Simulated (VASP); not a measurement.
Data:

```yaml
crystal:
  lattice:
    - [4.07301, 0.00000, 0.00000]
    - [0.00000, 4.07301, 0.00000]
    - [0.00000, 0.00000, 4.07301]
  atoms:
    - { symbol: Cs, position: [0.00000, 0.00000, 0.00000] }
    - { symbol: Cl, position: [0.50000, 0.50000, 0.50000] }
```

The numbers are results of PBEsol GGA, VASP's PBE PAW potentials (set 64) (plane waves; VASP 6.6.1), not measurements. Numerical set-up: 480 eV cut-off, 6×6×6 Γ-centred mesh, Gaussian smearing of 0.050 eV, potentials Cs_sv Cl.

Each relaxation starts from this cell; other phases were not tried.

**Question.** The cell is relaxed at 2 GPa. What happens?

**Answer.** The volume per atom goes from 33.78 to 31.02 Å³ (-8.2 %), and the cell becomes a = b = c = 3.9587 Å, α = β = γ = 90.00°, space group Pm-3m. The gap on the mesh goes from 5.21 to 5.08 eV.

**Question.** The cell is relaxed at 30 GPa. What happens?

**Answer.** The volume per atom goes from 33.78 to 21.07 Å³ (-37.6 %), and the cell becomes a = b = c = 3.480 Å, α = β = γ = 90.00°, space group Pm-3m. The gap on the mesh goes from 5.21 to 3.57 eV.

Failed runs are left out, and for metals the shear rows, which the mesh's noise covers.

The compound is CsCl in the CsCl type structure.
